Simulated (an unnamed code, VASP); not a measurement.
# KCl in two plane-wave programs

One calculation is typed for both programs; each brings its own data sets. How far apart do they land? The cell is taken from a series of runs on this material, whose earlier steps may have relaxed, scaled, displaced or heated it; both programs get it as it stands.

Method: plane waves, with VASP 6.6.1 beside it; PBE, in the unnamed code.

## 1. Starting point

The cell holds 4 atoms: 2 Cl and 2 K. Cell: a = 4.425 Å, b = 4.425 Å, c = 30.090 Å, α = 90.0°, β = 90.0°, γ = 90.0°. Vacuum lies along c.

Coordinates:

```xyz
4
Lattice="3.1287 3.1287 0.0000 -3.1287 3.1287 0.0000 0.0000 0.0000 30.0900" Properties=species:S:1:pos:R:3
Cl    0.0000    3.1287    6.4581
Cl    0.0000    0.0000    9.6869
K     0.0000    0.0000    6.5186
K     0.0000    3.1287    9.6264
```

## 2. VASP: zone-centre phonons, PBE, pair 1

Second derivatives magnify differences that forces hide, and they need a tight electronic threshold.

Lines of VASP's logs that name or quote its potential files are left out.

The input, INCAR:

```
SYSTEM = KCl
PREC = Accurate
ENCUT = 500
EDIFF = 1E-08
NELM = 120
ISMEAR = 0
SIGMA = 0.01
LREAL = .FALSE.
ALGO = Normal
GGA = PE
NBANDS = 22
LORBIT = 11
LWAVE = .FALSE.
LCHARG = .FALSE.
ISIF = 2
IBRION = 8
LEPSILON = .TRUE.
LASPH = .TRUE.
GGA_COMPAT = .FALSE.
EFERMI = MIDGAP
NELMDL = -8
KPAR = 2
```

The input, POSCAR:

```
KCl
1.0
    3.1287372410      3.1287372410      0.0000000000
   -3.1287372410      3.1287372410      0.0000000000
    0.0000000000      0.0000000000     30.0900274200
Cl K
2 2
Direct
    0.5000000000      0.5000000000      0.2146269265
    0.0000000000      0.0000000000      0.3219295803
    0.0000000000      0.0000000000      0.2166362381
    0.5000000000      0.5000000000      0.3199202688
```

The input, KPOINTS:

```
Automatic mesh
0
Gamma
4 4 1
0 0 0
```

The projector-augmented-wave data sets are Cl and K_sv (PBE family, release 64).

Started as:

```sh
> mpirun -np 2 vasp_std
```

Numbers of over 12 decimals in the logs are rounded to 6 here.

Log:

```text
[banner, memory and clock lines left out]
running    2 mpi-ranks, on    1 nodes
 distrk:  each k-point on    1 cores,    2 groups
 distr:  one band on    1 cores,    1 groups

 POSCAR found type information on POSCAR ClK
 POSCAR found :  2 types and       4 ions
 LDA part: xc-table for (Slater+PW92), standard interpolation
 POSCAR, INCAR and KPOINTS ok, starting setup
 FFT: planning ... GRIDC
 FFT: planning ... GRID_SOFT
 FFT: planning ... GRID
 WAVECAR not read
 entering main loop
       N       E                     dE             d eps       ncg     rms          rms(c)
DAV:   1     0.247832651414E+03    0.24783E+03   -0.11422E+04   336   0.979E+02
DAV:   2     0.319189397021E+02   -0.21591E+03   -0.20146E+03   340   0.231E+02
DAV:   3    -0.127569487858E+02   -0.44676E+02   -0.44438E+02   422   0.859E+01
DAV:   4    -0.143298787889E+02   -0.15729E+01   -0.15710E+01   324   0.191E+01
DAV:   5    -0.143955871954E+02   -0.65708E-01   -0.65689E-01   446   0.326E+00
DAV:   6    -0.143962190942E+02   -0.63190E-03   -0.63182E-03   344   0.396E-01
DAV:   7    -0.143962591763E+02   -0.40082E-04   -0.40082E-04   406   0.658E-02
DAV:   8    -0.143962595923E+02   -0.41596E-06   -0.41534E-06   392   0.104E-02    0.472E+00
DAV:   9    -0.135394449469E+02    0.85681E+00   -0.15037E+00   306   0.496E+00    0.375E+00
DAV:  10    -0.134038970775E+02    0.13555E+00   -0.32709E-01   318   0.249E+00    0.263E+00
DAV:  11    -0.133479515807E+02    0.55945E-01   -0.98575E-02   356   0.175E+00    0.475E-01
DAV:  12    -0.133437689308E+02    0.41826E-02   -0.12521E-02   352   0.517E-01    0.234E-01
DAV:  13    -0.133318763664E+02    0.11893E-01   -0.12156E-02   324   0.553E-01    0.117E-01
DAV:  14    -0.133303860599E+02    0.14903E-02   -0.27568E-03   330   0.229E-01    0.848E-02
[...]
DAV:  24    -0.133357092445E+02   -0.80713E-05   -0.12895E-07   310   0.143E-03    0.429E-04
DAV:  25    -0.133357146469E+02   -0.54024E-05   -0.26260E-08   268   0.685E-04    0.167E-04
DAV:  26    -0.133357168743E+02   -0.22273E-05   -0.23263E-08   252   0.514E-04    0.144E-04
DAV:  27    -0.133357172368E+02   -0.36254E-06    0.27321E-10   230   0.200E-04    0.648E-05
DAV:  28    -0.133357174088E+02   -0.17195E-06    0.49807E-10   210   0.169E-04    0.316E-05
DAV:  29    -0.133357174420E+02   -0.33227E-07    0.22349E-09   216   0.904E-05    0.151E-05
DAV:  30    -0.133357174557E+02   -0.13755E-07    0.21808E-09   174   0.652E-05    0.111E-05
DAV:  31    -0.133357174608E+02   -0.50727E-08    0.23582E-09   204   0.360E-05
   1 F= -.13335717E+02 E0= -.13335717E+02  d E =0.000000E+00
 Linear response reoptimize wavefunctions to high precision
DAV:   1    -0.133357174639E+02   -0.30541E-08    0.24329E-09   192   0.207E-05
DAV:   2    -0.133357174639E+02   -0.25466E-10    0.24365E-09   216   0.122E-05
DAV:   3    -0.133357174637E+02    0.18554E-09    0.23947E-09   204   0.800E-06
 Linear response G [H, r] |phi>, progress :
  Direction:   1
       N       E                     dE             d eps       ncg     rms
RMM:   1    -0.103585842212E+03   -0.10359E+03    0.66126E+02   529   0.126E+02
RMM:   2    -0.106768855543E+03   -0.31830E+01   -0.16728E+01   504   0.265E+01
RMM:   3    -0.107637131114E+03   -0.86828E+00   -0.36788E+00   574   0.727E+00
RMM:   4    -0.107714923860E+03   -0.77793E-01   -0.53736E-01   596   0.215E+00
RMM:   5    -0.107732735368E+03   -0.17812E-01   -0.12675E-01   617   0.927E-01
RMM:   6    -0.107734991515E+03   -0.22561E-02   -0.15247E-02   618   0.411E-01
RMM:   7    -0.107735745585E+03   -0.75407E-03    0.94125E-03   630   0.198E-01
RMM:   8    -0.107735877402E+03   -0.13182E-03    0.21299E-02   626   0.928E-02
RMM:   9    -0.107735921972E+03   -0.44571E-04   -0.25273E-03   615   0.463E-02
RMM:  10    -0.107735933361E+03   -0.11389E-04    0.19706E-03   590   0.230E-02
RMM:  11    -0.107735937414E+03   -0.40523E-05   -0.11605E-03   583   0.124E-02
RMM:  12    -0.107735938366E+03   -0.95223E-06    0.16459E-04   561   0.705E-03
RMM:  13    -0.107735939028E+03   -0.66236E-06   -0.35504E-04   541   0.392E-03
RMM:  14    -0.107735939188E+03   -0.15982E-06   -0.27229E-05   534   0.240E-03
[...]
RMM:  12    -0.249172136492E+00   -0.32660E-03    0.37850E-03   594   0.962E-03    0.402E-03
RMM:  13    -0.249828177078E+00   -0.65604E-03    0.28159E-03   517   0.222E-02    0.425E-03
RMM:  14    -0.249888318458E+00   -0.60141E-04    0.43800E-03   554   0.578E-03    0.348E-03
RMM:  15    -0.249926782048E+00   -0.38464E-04    0.16622E-03   542   0.480E-03    0.268E-03
RMM:  16    -0.249971200676E+00   -0.44419E-04    0.18270E-03   540   0.413E-03    0.119E-03
RMM:  17    -0.249937652460E+00    0.33548E-04    0.41551E-04   551   0.206E-03    0.109E-03
RMM:  18    -0.249988001985E+00   -0.50350E-04    0.18327E-04   551   0.203E-03    0.855E-04
RMM:  19    -0.249996884176E+00   -0.88822E-05    0.50635E-04   544   0.105E-03    0.475E-04
RMM:  20    -0.250004438372E+00   -0.75542E-05    0.16498E-04   561   0.490E-04    0.263E-04
RMM:  21    -0.249964318391E+00    0.40120E-04    0.15598E-04   519   0.380E-04    0.803E-05
RMM:  22    -0.249968508901E+00   -0.41905E-05    0.26171E-05   494   0.160E-04    0.762E-05
RMM:  23    -0.249965060296E+00    0.34486E-05    0.50510E-05   447   0.116E-04    0.362E-05
[...]
force on displaced ion       1 direction 1 :  -1.528   0.000   0.000
 Born effective charge ion    1 direction 1 :  -1.177   0.000   0.000
 Linear response progress:
  Degree of freedom:   2/  4
       N       E                     dE             d eps       ncg     rms          rms(c)
RMM:   1    -0.220423953496E+00   -0.22042E+00   -0.17656E-02   521   0.182E+00
RMM:   2    -0.216997951884E+00    0.34260E-02   -0.10199E-02   463   0.378E-01    0.684E-02
RMM:   3    -0.217357127034E+00   -0.35918E-03   -0.41436E-04   449   0.838E-02    0.327E-02
RMM:   4    -0.217521187585E+00   -0.16406E-03   -0.12830E-04   506   0.410E-02    0.182E-02
RMM:   5    -0.217553934368E+00   -0.32747E-04   -0.45723E-05   532   0.255E-02    0.988E-03
RMM:   6    -0.217482112186E+00    0.71822E-04    0.23825E-06   572   0.118E-02    0.577E-03
RMM:   7    -0.217473685132E+00    0.84271E-05    0.76696E-06   591   0.736E-03    0.186E-03
RMM:   8    -0.217449694998E+00    0.23990E-04    0.65972E-06   553   0.588E-03    0.172E-03
RMM:   9    -0.217428792837E+00    0.20902E-04    0.34438E-05   588   0.344E-03    0.101E-03
RMM:  10    -0.217425176114E+00    0.36167E-05   -0.41323E-06   611   0.179E-03    0.297E-04
RMM:  11    -0.217425861199E+00   -0.68508E-06   -0.57624E-06   629   0.109E-03    0.277E-04
RMM:  12    -0.217425856680E+00    0.45191E-08   -0.14463E-06   615   0.766E-04    0.115E-04
RMM:  13    -0.217426082023E+00   -0.22534E-06    0.11799E-05   581   0.606E-04    0.655E-05
RMM:  14    -0.217425543067E+00    0.53896E-06    0.25449E-06   611   0.351E-04    0.746E-05
RMM:  15    -0.217425608077E+00   -0.65011E-07    0.10147E-06   664   0.152E-04    0.287E-05
RMM:  16    -0.217425618865E+00   -0.10788E-07   -0.11270E-06   629   0.663E-05    0.233E-05
RMM:  17    -0.217425775325E+00   -0.15646E-06    0.92508E-07   549   0.878E-05    0.345E-05
RMM:  18    -0.217425765015E+00    0.10311E-07    0.32018E-07   581   0.435E-05    0.206E-05
RMM:  19    -0.217425770302E+00   -0.52872E-08    0.16149E-07   551   0.442E-05    0.516E-06
RMM:  20    -0.217425756683E+00    0.13618E-07   -0.37090E-07   575   0.180E-05    0.296E-06
RMM:  21    -0.217425741019E+00    0.15664E-07   -0.49326E-08   530   0.185E-05    0.191E-06
RMM:  22    -0.217425750128E+00   -0.91083E-08   -0.20945E-07   567   0.798E-06    0.166E-06
RMM:  23    -0.217425760098E+00   -0.99700E-08   -0.49629E-08   491   0.925E-06    0.138E-06
 first order change of Fermi-energy   0.67124E+00
 force on displaced ion       1 direction 3 :  -0.000  -0.000  -1.579
 Born effective charge ion    1 direction 3 :   0.000   0.000  -0.542
 Linear response progress:
  Degree of freedom:   3/  4
       N       E                     dE             d eps       ncg     rms          rms(c)
RMM:   1    -0.302379380495E+00   -0.30238E+00    0.19085E-01   491   0.321E+00
RMM:   2    -0.305191380770E+00   -0.28120E-02   -0.43583E-02   581   0.802E-01    0.490E-02
RMM:   3    -0.306155047763E+00   -0.96367E-03   -0.21641E-03   622   0.197E-01    0.306E-02
RMM:   4    -0.306243159364E+00   -0.88112E-04   -0.15251E-04   671   0.502E-02    0.144E-02
RMM:   5    -0.306298992796E+00   -0.55833E-04   -0.18276E-05   683   0.188E-02    0.313E-03
RMM:   6    -0.306301449797E+00   -0.24570E-05   -0.54887E-06   736   0.768E-03    0.235E-03
RMM:   7    -0.306301576790E+00   -0.12699E-06   -0.54634E-07   715   0.259E-03    0.102E-03
RMM:   8    -0.306294473196E+00    0.71036E-05   -0.45582E-07   753   0.121E-03    0.225E-04
RMM:   9    -0.306293957117E+00    0.51608E-06   -0.58943E-07   783   0.554E-04    0.165E-04
RMM:  10    -0.306293444480E+00    0.51264E-06   -0.10173E-07   745   0.337E-04    0.546E-05
RMM:  11    -0.306293455142E+00   -0.10662E-07   -0.11674E-07   767   0.205E-04    0.345E-05
RMM:  12    -0.306293426588E+00    0.28554E-07   -0.62681E-08   728   0.142E-04    0.735E-06
RMM:  13    -0.306293416995E+00    0.95925E-08   -0.25304E-08   749   0.102E-04    0.890E-06
 first order change of Fermi-energy   0.81392E-04
 force on displaced ion       3 direction 1 :  -1.523   0.000   0.000
 Born effective charge ion    3 direction 1 :   1.175   0.000   0.000
 Linear response progress:
  Degree of freedom:   4/  4
       N       E                     dE             d eps       ncg     rms          rms(c)
RMM:   1    -0.334633488944E+00   -0.33463E+00    0.17260E-01   421   0.302E+00
RMM:   2    -0.338306258600E+00   -0.36728E-02   -0.45935E-02   522   0.729E-01    0.607E-02
RMM:   3    -0.339200358406E+00   -0.89410E-03   -0.15751E-03   542   0.172E-01    0.372E-02
RMM:   4    -0.339345829355E+00   -0.14547E-03   -0.12828E-04   573   0.481E-02    0.125E-02
RMM:   5    -0.339397064920E+00   -0.51236E-04   -0.21075E-05   614   0.188E-02    0.733E-03
RMM:   6    -0.339402754171E+00   -0.56893E-05    0.53901E-06   556   0.101E-02    0.264E-03
RMM:   7    -0.339400713751E+00    0.20404E-05   -0.26950E-06   611   0.471E-03    0.173E-03
RMM:   8    -0.339406502860E+00   -0.57891E-05   -0.29814E-06   493   0.643E-03    0.144E-03
RMM:   9    -0.339405951510E+00    0.55135E-06   -0.43760E-06   613   0.231E-03    0.742E-04
RMM:  10    -0.339407502456E+00   -0.15509E-05   -0.93650E-06   580   0.163E-03    0.344E-04
RMM:  11    -0.339409525999E+00   -0.20235E-05    0.23764E-06   601   0.116E-03    0.218E-04
RMM:  12    -0.339409185548E+00    0.34045E-06   -0.72476E-06   562   0.985E-04    0.201E-04
RMM:  13    -0.339408080460E+00    0.11051E-05    0.26081E-06   573   0.672E-04    0.117E-04
RMM:  14    -0.339407510711E+00    0.56975E-06   -0.56821E-06   602   0.398E-04    0.486E-05
RMM:  15    -0.339407355427E+00    0.15528E-06   -0.20645E-07   602   0.230E-04    0.267E-05
RMM:  16    -0.339407321869E+00    0.33558E-07    0.87239E-08   556   0.202E-04    0.197E-05
RMM:  17    -0.339407348859E+00   -0.26990E-07   -0.25298E-07   621   0.953E-05    0.109E-05
RMM:  18    -0.339407314343E+00    0.34516E-07    0.76452E-08   548   0.740E-05    0.603E-06
RMM:  19    -0.339407316439E+00   -0.20965E-08   -0.28367E-07   555   0.566E-05    0.505E-06
RMM:  20    -0.339407309344E+00    0.70950E-08    0.15826E-07   582   0.376E-05    0.394E-06
RMM:  21    -0.339407292276E+00    0.17068E-07   -0.61792E-08   523   0.345E-05    0.266E-06
RMM:  22    -0.339407288446E+00    0.38305E-08    0.62261E-08   556   0.217E-05    0.210E-06
 first order change of Fermi-energy  -0.58271E+00
 force on displaced ion       3 direction 3 :  -0.000   0.000  -1.583
 Born effective charge ion    3 direction 3 :   0.000   0.000   0.542
 Born effective charges drift removed
 Linear response finished
```

Hardware: 2 MPI ranks of Intel Xeon Platinum 8488C (Sapphire Rapids), shared host.

(Part 1 of 3 ends here.)

[Lines on the potential files, build, host, timing and source positions are cut from VASP's logs without a mark.]

[Logs are printed without paths, hosts, clocks, repeated set-up lines and the standing remarks that a program may print on its own settings, such as how far it seeks lower states.]

[Hosts, paths, dates, database ids (printed as entryN), source tags and the programs' standing remarks are cut or masked in the printed files.]

[VASP runs that did not converge can be left out without a line of their own.]
